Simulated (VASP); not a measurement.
Method: PBE GGA, VASP's PBE PAW potentials (set 64) (plane waves; VASP).

Input for VASP

File KPOINTS:
```
Automatic mesh
0
Gamma
13 13 13
0 0 0
```

**POSCAR**
```
TiN
1
    0.0000000000     2.0983550000     2.1714530000
    2.0579310000     0.0000000000     2.1714530000
    2.0579310000     2.0983550000     0.0000000000
Ti N
1 1
Direct
  0.0000000000   0.0000000000   0.0000000000
  0.4932410000   0.5067590000   0.5067590000
```

**INCAR**
```
! general
SYSTEM  = TiN
PREC    = Accurate
ENCUT   = 520
LREAL   = F
LASPH   = T

! electronic loop
EDIFF   = 1E-6
NELM    = 100
ALGO    = Normal
LMAXMIX = 4

! smearing
ISMEAR  = 1
SIGMA   = 0.1

! functional
GGA     = PE

! ions
ISIF    = 2

! output
LWAVE   = F
LCHARG  = F
```

POTCAR, in this order: Ti_sv N (PBE.64 set). Program: vasp_std.

Output

**OSZICAR**
```
       N       E                     dE             d eps       ncg     rms          rms(c)
DAV:   1     0.143781145191E+03    0.14378E+03   -0.89346E+03  8244   0.168E+03
DAV:   2    -0.116029617453E+02   -0.15538E+03   -0.14878E+03  8684   0.422E+02
DAV:   3    -0.241046806613E+02   -0.12502E+02   -0.12232E+02  9984   0.118E+02
DAV:   4    -0.247099524617E+02   -0.60527E+00   -0.60293E+00 11400   0.248E+01
DAV:   5    -0.247275385081E+02   -0.17586E-01   -0.17580E-01 10580   0.369E+00    0.190E+01
DAV:   6    -0.198613644614E+02    0.48662E+01   -0.30915E+01 10152   0.719E+01    0.668E+00
DAV:   7    -0.196081789612E+02    0.25319E+00   -0.31904E+00  9432   0.232E+01    0.508E+00
DAV:   8    -0.196428220883E+02   -0.34643E-01   -0.81480E-01  8780   0.133E+01    0.303E+00
DAV:   9    -0.195871278418E+02    0.55694E-01   -0.14740E-01  8848   0.614E+00    0.107E+00
DAV:  10    -0.195835357908E+02    0.35921E-02   -0.60298E-02  8924   0.377E+00    0.469E-01
DAV:  11    -0.195822928803E+02    0.12429E-02   -0.61334E-03  9464   0.119E+00    0.107E-01
DAV:  12    -0.195822304076E+02    0.62473E-04   -0.66064E-04 11152   0.404E-01    0.321E-02
DAV:  13    -0.195822285842E+02    0.18234E-05   -0.79966E-05 10216   0.127E-01    0.883E-03
DAV:  14    -0.195822285785E+02    0.57312E-08   -0.32962E-06  9236   0.235E-02
   1 F= -.19582229E+02 E0= -.19582435E+02  d E =0.619008E-03
```

File OUTCAR:
```
------------------------ aborting loop because EDIFF is reached ----------------------------------------
  FORCE on cell =-STRESS in cart. coord.  units (eV):
  Direction    XX          YY          ZZ          XY          YZ          ZX
  --------------------------------------------------------------------------------------
  Total        2.5159293      1.0067575     -0.7212982      0.0000000      0.0000000      0.0000000
  in kB      214.9407724     86.0092713    -61.6219229      0.0000000      0.0000000      0.0000000
  external PRESSURE =      79.7760403 kB  Pullay stress =       0.0000000 kB
  volume of cell :       18.75
      direct lattice vectors                 reciprocal lattice vectors
     0.000000000  2.098355000  2.171453000    -0.242962471  0.238281892  0.230260567
     2.057931000  0.000000000  2.171453000     0.242962471 -0.238281892  0.230260567
     2.057931000  2.098355000  0.000000000     0.242962471  0.238281892 -0.230260567
 POSITION                                       TOTAL-FORCE (eV/Angst)
 -----------------------------------------------------------------------------------
      0.00000      0.00000      0.00000         0.405056      0.000000      0.000000
      2.08575      2.09836      2.17145        -0.405056      0.000000      0.000000
 -----------------------------------------------------------------------------------
    total drift:                                0.000028     -0.000000      0.000000
  FREE ENERGIE OF THE ION-ELECTRON SYSTEM (eV)
  ---------------------------------------------------
  free  energy   TOTEN  =       -19.5822285785 eV

  energy  without entropy=      -19.5828475865  energy(sigma->0) =      -19.58243491
```
(Selected blocks of OUTCAR.)

The compound is TiN in the rock salt structure. The cell was not relaxed at this level, atoms are displaced from their ideal sites. The electron count is odd and the run is not spin-polarised, which forces a metal.
